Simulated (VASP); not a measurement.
# Al (an interface model) in VASP: further runs

Runs on Al (an interface model). Level: PBE. Tasks: single point.

Everything below comes from runs of VASP 6.6.1. Logs are shortened: lines on timing, memory, paths and dates and some standing lists are left out, and cuts for length are marked.

### 1 The cell of the first run

The cell holds layers of an interface, 10 atoms: a = 4.041 Å, b = 4.949 Å, c = 10.071 Å, α = 90.00°, β = 90.00°, γ = 114.09°.

### 2 Single point, PBE

Contents of INCAR:

```
  ALGO = Normal
  EDIFF = 1E-6
  ENCUT = 400
  GGA = PE
  GGA_COMPAT = False
  ISIF = 2
  ISMEAR = 1
  LASPH = True
  LCHARG = False
  LREAL = False
  LWAVE = False
  NBANDS = 26
  NELM = 120
  PREC = Accurate
  SIGMA = 0.1
```

Contents of KPOINTS:

```
k-points
0
Gamma
  10 10 5
```

Contents of POSCAR:

```
Al
1.0
    4.0408261835      0.0000000000      0.0000000000
   -2.0204130918      4.5177809809      0.0000000000
    0.0000000000      0.0000000000     10.0710184853
Al
10
Direct
    0.0104675049      0.0209350099      0.0367467750
    0.7117217293      0.4234434587      0.0944820040
    0.4015469402      0.8030938804      0.2003386996
    0.1000000000      0.2000000000      0.2898914935
    0.7984530598      0.5969061196      0.3794442874
    0.4882782707     -0.0234434587      0.4853009830
    0.1895324951      0.3790649901      0.5430362120
    0.8150933193      0.6301866386      0.6913548517
    0.1000000000      0.2000000000      0.7898914935
    0.3849066807      0.7698133614      0.8884281353
```

Potentials or basis: VASP PAW PBE potentials, release 64 (Al).

Command:

```sh
cat potpaw_PBE.64/Al/POTCAR > POTCAR
mpirun -np 1 vasp_std > vasp.out
```

OUTCAR:

```text
EDIFF = 1E-6
   ENCUT = 400
   GGA = PE
   ISIF = 2
   ISMEAR = 1
   LASPH = True
   LREAL = False
   NELM = 120
   PREC = Accurate

 ion  position               nearest neighbor table
   1  0.010  0.021  0.037-   9 2.61   4 2.67  10 2.76  10 2.76   2 2.76   2 2.78   2 2.78   3 2.79
                             3 2.79
   2  0.712  0.423  0.094-   1 2.76   1 2.78   1 2.78   3 2.86   3 2.86   5 2.97   4 3.00   4 3.00
                             3 3.00  10 3.29  10 3.29
   3  0.402  0.803  0.200-   1 2.79   1 2.79   4 2.85   4 2.85   2 2.86   2 2.86   5 2.86   5 2.86
                             4 2.87   6 2.97   2 3.00  10 3.14
   4  0.100  0.200  0.290-   7 2.67   1 2.67   5 2.85   3 2.85   5 2.85   3 2.85   3 2.87   5 2.87
                             2 3.00   6 3.00   2 3.00   6 3.00
   5  0.798  0.597  0.379-   7 2.79   7 2.79   4 2.85   4 2.85   6 2.86   6 2.86   3 2.86   3 2.86
                             4 2.87   2 2.97   6 3.00   8 3.14
   6  0.488  0.977  0.485-   7 2.76   7 2.78   7 2.78   5 2.86   5 2.86   3 2.97   4 3.00   4 3.00
                             5 3.00   8 3.29   8 3.29
   7  0.190  0.379  0.543-   9 2.61   4 2.67   8 2.76   8 2.76   6 2.76   6 2.78   6 2.78   5 2.79
                             5 2.79
   8  0.815  0.630  0.691-   7 2.76   7 2.76   9 2.76  10 2.90  10 2.90   9 2.97   9 2.97   5 3.14
                             6 3.29   6 3.29
   9  0.100  0.200  0.790-   1 2.61   7 2.61  10 2.76   8 2.76   8 2.97  10 2.97   8 2.97  10 2.97

  10  0.385  0.770  0.888-   1 2.76   1 2.76   9 2.76   8 2.90   8 2.90   9 2.97   9 2.97   3 3.14
                             2 3.29   2 3.29

  LATTYP: Found a base centered orthorhombic cell.
 ALAT       =     4.0408261835
 B/A-ratio  =     2.2360679602
 C/A-ratio  =     2.4923166768

  Lattice vectors:

 A1 = (   2.0204130918,  -4.5177809809,   0.0000000000)
 A2 = (   2.0204130917,   4.5177809809,   0.0000000000)
 A3 = (   0.0000000000,   0.0000000000,  10.0710184853)

Analysis of symmetry for initial positions (statically):
=====================================================================
 Subroutine PRICEL returns:
 Original cell was already a primitive cell.

 Routine SETGRP: Setting up the symmetry group for a
 base centered orthorhombic supercell.

 Subroutine GETGRP returns: Found  4 space group operations
 (whereof  2 operations were pure point group operations)
 out of a pool of  8 trial point group operations.

The static configuration has the point symmetry C_1h.
 The point group associated with its full space group is C_2h.

Analysis of symmetry for dynamics (positions and initial velocities):
=====================================================================
 Subroutine PRICEL returns:
 Original cell was already a primitive cell.

 Routine SETGRP: Setting up the symmetry group for a
 base centered orthorhombic supercell.

 Subroutine GETGRP returns: Found  4 space group operations
 (whereof  2 operations were pure point group operations)
 out of a pool of  8 trial point group operations.

The dynamic configuration has the point symmetry C_1h.
 The point group associated with its full space group is C_2h.

 Subroutine INISYM returns: Found  4 space group operations
 (whereof  2 operations are pure point group operations),
 and found     1 'primitive' translations

----------------------------------------------------------------------------------------

                                     Primitive cell

  volume of cell :     183.8522

  direct lattice vectors                    reciprocal lattice vectors
     4.040826184  0.000000000  0.000000000     0.247474144  0.110673802  0.000000000
    -2.020413092  4.517780981  0.000000000     0.000000000  0.221347605  0.000000000
     0.000000000  0.000000000 10.071018485     0.000000000  0.000000000  0.099294823

  length of vectors
     4.040826184  4.948981113 10.071018485     0.271094342  0.221347605  0.099294823

  position of ions in fractional coordinates (direct lattice)
     0.010467505  0.020935010  0.036746775
     0.711721729  0.423443459  0.094482004
     0.401546940  0.803093880  0.200338700
     0.100000000  0.200000000  0.289891494
     0.798453060  0.596906120  0.379444287
     0.488278271  0.976556541  0.485300983
     0.189532495  0.379064990  0.543036212
     0.815093319  0.630186639  0.691354852
     0.100000000  0.200000000  0.789891494
     0.384906681  0.769813361  0.888428135

  ion indices of the primitive-cell ions
   primitive index   ion index
                 1           1
                 2           2
                 3           3
                 4           4
                 5           5
                 6           6
                 7           7
                 8           8
                 9           9
                10          10

----------------------------------------------------------------------------------------

 KPOINTS: k-points

Automatic generation of k-mesh.
 Grid dimensions read from file:
 generate k-points for:   10   10    5

 Generating k-lattice:

  Cartesian coordinates                     Fractional coordinates (reciprocal lattice)
     0.024747414  0.011067380  0.000000000     0.100000000  0.000000000  0.000000000
     0.000000000  0.022134760  0.000000000     0.000000000  0.100000000  0.000000000
     0.000000000  0.000000000  0.019858965     0.000000000  0.000000000  0.200000000

  Length of vectors
     0.027109434  0.022134760  0.019858965

  Shift w.r.t. Gamma in fractional coordinates (k-lattice)
     0.000000000  0.000000000  0.000000000

 Subroutine IBZKPT returns following result:
 ===========================================

 Found    141 irreducible k-points:

 Following reciprocal coordinates:
            Coordinates               Weight
  0.000000  0.000000  0.000000      1.000000
  0.100000  0.000000  0.000000      4.000000
  0.200000  0.000000  0.000000      4.000000
  0.300000  0.000000  0.000000      4.000000
  0.400000  0.000000  0.000000      4.000000
  0.500000  0.000000  0.000000      2.000000
[... 16 lines left out ...]
  0.000000  0.300000  0.000000      2.000000
  0.100000  0.300000  0.000000      4.000000
 [... further k-points ...]
   k-points           NKPTS =    141   k-points in BZ     NKDIM =    141   number of bands    NBANDS=     26
   number of dos      NEDOS =    301   number of ions     NIONS =     10
   total plane-waves  NPLWV =  62720
   dimension x,y,z NGX =    28 NGY =   32 NGZ =   70
   dimension x,y,z NGXF=    56 NGYF=   64 NGZF=  140
   ions per type =              10
   NGX,Y,Z   is equivalent  to a cutoff of  11.52, 10.75, 11.56 a.u.
   NGXF,Y,Z  is equivalent  to a cutoff of  23.04, 21.50, 23.11 a.u.
 SYSTEM =  unknown system
   PREC   = accura    normal or accurate (medium, high low for compatibility)
   ISTART =      0    job   : 0-new  1-cont  2-samecut
   ICHARG =      2    charge: 1-file 2-atom 10-const
   ISPIN  =      1    spin polarized calculation?
   LNONCOLLINEAR =      F non collinear calculations
   LSORBIT =      F    spin-orbit coupling
   LASPH  =      T    aspherical Exc in radial PAW
   ENCUT  =  400.0 eV  29.40 Ry    5.42 a.u.   6.59  8.07 16.42*2*pi/ulx,y,z
   NELM   =    120;   NELMIN=  2; NELMDL= -5     # of ELM steps
   EDIFF  = 0.1E-05   stopping-criterion for ELM
   LREAL  =      F    real-space projection
   EDIFFG = 0.1E-04   stopping-criterion for IOM
   NSW    =      0    number of steps for IOM
   IBRION =     -1    ionic relax: 0-MD 1-quasi-New 2-CG
   NFREE  =      0    steps in history (QN), initial steepest desc. (CG)
   ISIF   =      2    stress and relaxation
   ISYM   =      2    0-nonsym 1-usesym 2-fastsym
   POTIM  = 0.5000    time-step for ionic-motion
   TEBEG  =    0.0;   TEEND  =   0.0 temperature during run
   PSTRESS=    0.0 pullay stress
   NELECT =      30.0000    total number of electrons
   NUPDOWN=      -1.0000    fix difference up-down
   EMIN   =  10.00;   EMAX   =-10.00  energy-range for DOS
   EFERMI =   0.00;   METHOD = LEGACY
   ISMEAR =     1;   SIGMA  =   0.10  broadening in eV -4-tet -1-fermi 0-gaus
   EFERMI_NEDOS =   21; number of points for ismear=-14 and -15
   IALGO  =     38    algorithm
   IMIX   =      4    mixing-type and parameters
     AMIX     =   0.40;   BMIX     =  1.00
     AMIX_MAG =   1.60;   BMIX_MAG =  1.00
  volume/ion in A,a.u.               =      18.39       124.07
  Fermi-wavevector in a.u.,A,eV,Ry     =   0.894593  1.690536 10.888706  0.800297
  Thomas-Fermi vector in A             =   2.016818
   LORBIT       =      0    0 simple, 1 ext, 2 COOP (PROOUT), +10 PAW based schemes
   GGA     = PE    functional components
   LHFCALC =     F    Hartree Fock is set to
   AEXX    =    0.0000 exact exchange contribution
   IVDW    =     0    specifies the selected vdW correction
   LEPSILON=     F    determine dielectric tensor
   LRPA    =     F    only Hartree local field effects (RPA)
 non-spin polarized calculation
 Methfessel and Paxton  Order N= 1 SIGMA  =   0.10
  energy-cutoff  :      400.00
  volume of cell :      183.85
 maximum number of plane-waves:      3380
 NGX is ok and might be reduce to    28
   NGX = 13   NGY = 17   NGZ = 33

 number of electron      30.0000000 magnetization

 Free energy of the ion-electron system (eV)
  ---------------------------------------------------
  ext. energy  EPLUGINS =         0.00000000
  ---------------------------------------------------
  free energy    TOTEN  =       -36.05595254 eV

  energy without entropy =      -36.05551012  energy(sigma->0) =      -36.05580506

 E-fermi :   6.7987     XC(G=0):  -9.7538

 val. band max:        6.7926299747   @ k =   0.4000   0.3000   0.2000
 cond. band min:       6.8005485746   @ k =  -0.4000   0.1000   0.4000
 fundamental gap:      0.0079185999
 Fermi energy:         6.7987350733

 k-point     1 :       0.0000    0.0000    0.0000
  band No.  band energies     occupation
      1      -3.7994      2.00000
      2      -2.2611      2.00000
      3      -1.9680      2.00000
      4       2.0168      2.00000
      5       2.0689      2.00000
      6       3.2689      2.00000
[... 18 lines left out ...]
     25       9.3298      0.00000
     26       9.4720      0.00000

 k-point     2 :       0.1000    0.0000    0.0000
  band No.  band energies     occupation
      1      -3.6916      2.00000
      2      -2.1549      2.00000
      3      -1.8638      2.00000
      4       2.0942      2.00000
      5       2.1692      2.00000
      6       2.7375      2.00000
[... 18 lines left out ...]
     25       9.9878      0.00000
     26      10.1803      0.00000

 k-point     3 :       0.2000    0.0000    0.0000
  band No.  band energies     occupation
      1      -3.3686      2.00000
      2      -1.8374      2.00000
      3      -1.5527      2.00000
      4       2.2095      2.00000
      5       2.4542      2.00000
      6       2.4897      2.00000
[... 18 lines left out ...]
     25      10.1095      0.00000
     26      10.2925      0.00000

 k-point     4 :       0.3000    0.0000    0.0000
  band No.  band energies     occupation
      1      -2.8328      2.00000
      2      -1.3114      2.00000
      3      -1.0416      2.00000
      4       1.3939      2.00000
      5       2.1418      2.00000
      6       2.7397      2.00000
[... 18 lines left out ...]
     25      10.4459      0.00000
     26      11.7549      0.00000
[... 496 lines left out ...]
      1      -2.3699      2.00000
      2      -0.8468      2.00000
      3      -0.6111      2.00000
      4       1.1108      2.00000
      5       1.1597      2.00000
      6       2.5048      2.00000
[... 18 lines left out ...]
     25      10.6614      0.00000
     26      10.9193      0.00000

 k-point    23 :       0.0000    0.3000    0.0000
  band No.  band energies     occupation
      1      -3.1595      2.00000
      2      -1.6843      2.00000
      3      -1.3518      2.00000
      4      -0.1997      2.00000
      5       1.2527      2.00000
      6       1.4155      2.00000
[... 18 lines left out ...]
     25      10.3375      0.00000
     26      10.3754      0.00000

 k-point    24 :       0.1000    0.3000    0.0000
  band No.  band energies     occupation
      1      -2.8415      2.00000
      2      -1.4406      2.00000
      3      -1.0500      2.00000
      4      -0.5183      2.00000
      5       0.9015      2.00000
      6       1.0809      2.00000
[... 18 lines left out ...]
     25      10.5440      0.00000
     26      11.1486      0.00000

 [... further k-points ...]
[... 5 lines left out ...]
  --------------------------------------------------------------------------------------
  -------------------------------------------------------------------------------------
  Total       -2.8936720     -1.6198000      0.0652924      0.0000000      1.2829837     -0.0000000
  in kB      -25.2168683    -14.1157267      0.5689898      0.0000000     11.1805455     -0.0000000
  external PRESSURE =     -12.9212017 kB  Pullay stress =       0.0000000 kB

 VOLUME and BASIS-vectors are now :
 -----------------------------------------------------------------------------
  energy-cutoff  :      400.00
  volume of cell :      183.85
      direct lattice vectors                 reciprocal lattice vectors
     4.040826184  0.000000000  0.000000000     0.247474144  0.110673802  0.000000000
    -2.020413092  4.517780981  0.000000000     0.000000000  0.221347605  0.000000000
     0.000000000  0.000000000 10.071018485     0.000000000  0.000000000  0.099294823

 POSITION                                       TOTAL-FORCE (eV/Angst)
 -----------------------------------------------------------------------------------
     -0.00000      0.09458      0.37008         0.000000     -0.001381     -0.004801
      2.02041      1.91302      0.95153        -0.000000      0.005638     -0.005044
     -0.00000      3.62820      2.01761         0.000000     -0.000713     -0.005476
     -0.00000      0.90356      2.91950         0.000000      0.000000      0.000000
      2.02041      2.69669      3.82139        -0.000000      0.000713      0.005476
      0.00000      4.41187      4.88748         0.000000     -0.005638      0.005044
      0.00000      1.71253      5.46893        -0.000000      0.001381      0.004801
      2.02041      2.84705      6.96265        -0.000000      0.001053     -0.000871
     -0.00000      0.90356      7.95501         0.000000      0.000000      0.000000
     -0.00000      3.47785      8.94738         0.000000     -0.001053      0.000871
 -----------------------------------------------------------------------------------
    total drift:                                0.000008      0.000025      0.000004

  FREE ENERGIE OF THE ION-ELECTRON SYSTEM (eV)
  ---------------------------------------------------
  free  energy   TOTEN  =       -36.0559525380 eV

  energy  without entropy=      -36.0555101168  energy(sigma->0) =      -36.05580506
```

Wall time 8.5 min (1 thread of Oxide Virtual Turin-like, shared host); peak memory 0.39 GiB.

Results:

- Free energy: -36.0560 eV
- Pressure: -1.3 GPa
- Largest force: 0.008 eV/Å
- Band gap on the k mesh: zero (bands 15 and 16 overlap by 2.91 eV)

Forces in eV/Å, atoms in the order of the input:
```
Al   0.000 -0.001 -0.005
Al   0.000  0.006 -0.005
Al   0.000 -0.001 -0.005
Al   0.000  0.000  0.000
Al   0.000  0.001  0.005
Al   0.000 -0.006  0.005
Al   0.000  0.001  0.005
Al   0.000  0.001 -0.001
Al   0.000  0.000  0.000
Al   0.000 -0.001  0.001
```

Stress tensor (GPa, compression positive):
```
-2.52  0.00  0.00
 0.00 -1.41  1.12
 0.00  1.12  0.06
```

Levels at points of the mesh, in eV from the Fermi level:
| k point | band 11 | band 12 | band 13 | band 14 | band 15 | band 16 | band 17 | band 18 | band 19 | band 20 |
| --- | --- | --- | --- | --- | --- | --- | --- | --- | --- | --- |
| (0.00, 0.00, 0.00) | -1.41 | -0.85 | -0.79 | 0.51 | 0.61 | 0.67 | 0.68 | 1.09 | 1.50 | 1.55 |
| (0.50, 0.00, 0.00) | -2.83 | -2.69 | -2.30 | -1.91 | -1.75 | -1.19 | 1.00 | 1.28 | 1.35 | 1.58 |
| (0.00, 0.50, 0.00) | -2.40 | -1.00 | -0.93 | -0.58 | 0.38 | 0.96 | 3.06 | 3.09 | 3.21 | 3.63 |

### 3 Single point, PBE

This run uses another cell than the first one, of 20.67 Å³/atom.

Contents of INCAR:

```
SYSTEM = Al
PREC     = Accurate       ! precision mode
ENCUT    = 400            ! plane-wave cutoff, eV
EDIFF    = 1E-6           ! SCF threshold, eV
ISMEAR   = 1              ! smearing method
SIGMA    = 0.1            ! smearing width, eV
LREAL    = .False.        ! projectors in reciprocal space
LASPH    = .True.         ! aspherical terms in the spheres
NELM     = 120            ! most SCF steps
ALGO     = Normal         ! electronic algorithm
ISIF     = 2              ! what is computed and relaxed
LWAVE    = .False.        ! write WAVECAR
LCHARG   = .True.         ! write CHGCAR
GGA      = PE             ! functional
LELF     = .True.         ! ELF
LVHAR    = .True.       
NBANDS   = 26             ! bands
GGA_COMPAT= .False.
```

Contents of KPOINTS:

```
regular mesh
0
Gamma
  10 10 5
  0 0 0
```

Contents of POSCAR:

```
Al
1.0
    4.0408261835      0.0000000000      0.0000000000
   -2.0204130918      4.5177809809      0.0000000000
    0.0000000000      0.0000000000     11.3251622286
Al
10
Direct
    0.0000000000      0.0000000000      0.0000000000
    0.7000000000      0.4000000000      0.1303253730
    0.4000000000      0.8000000000      0.2101084133
    0.1000000000      0.2000000000      0.2898915423
    0.8000000000      0.6000000000      0.3696745826
    0.5000000000      0.0000000000      0.4494576229
    0.2000000000      0.4000000000      0.5797829959
    0.8000000000      0.6000000000      0.7101083689
    0.1000000000      0.2000000000      0.7898914980
    0.4000000000      0.8000000000      0.8696745383
```

Potentials or basis: VASP PAW PBE potentials, release 64 (Al).

Command:

```sh
cat potpaw_PBE.64/Al/POTCAR > POTCAR
mpirun -np 1 vasp_std > vasp.out
```

It took 8.9 min on 1 thread of Oxide Virtual Turin-like, shared host; peak memory 0.45 GiB.

Results (log left out):

```
Free energy            : -34.7254 eV
Pressure               : -3.4 GPa
Largest force          : 1.623 eV/Å
Band gap on the k mesh : zero (bands 15 and 16 overlap by 2.17 eV)
```

Forces on the atoms (eV/Å):
```
Al   0.000 -0.103  1.620
Al   0.000  0.085 -0.478
Al   0.000  0.080 -0.453
Al   0.000  0.000  0.000
Al   0.000 -0.080  0.453
Al   0.000 -0.085  0.478
Al   0.000  0.103 -1.620
Al   0.000  0.225  0.268
Al   0.000  0.000  0.000
Al   0.000 -0.225 -0.268
```

Stress tensor (GPa, compression positive):
```
-2.10  0.00  0.00
 0.00 -5.52 -0.40
 0.00 -0.40 -2.53
```

Levels at points of the mesh, in eV from the Fermi level:
```
           k point  band 13  band 14  band 15  band 16  band 17  band 18
(0.00, 0.00, 0.00)    -0.22     0.29     0.40     0.49     0.56     1.13
(0.50, 0.00, 0.00)    -1.88    -1.48    -1.43    -1.03     0.81     0.84
(0.00, 0.50, 0.00)    -0.47     0.14     0.84     1.24     1.68     1.93
```
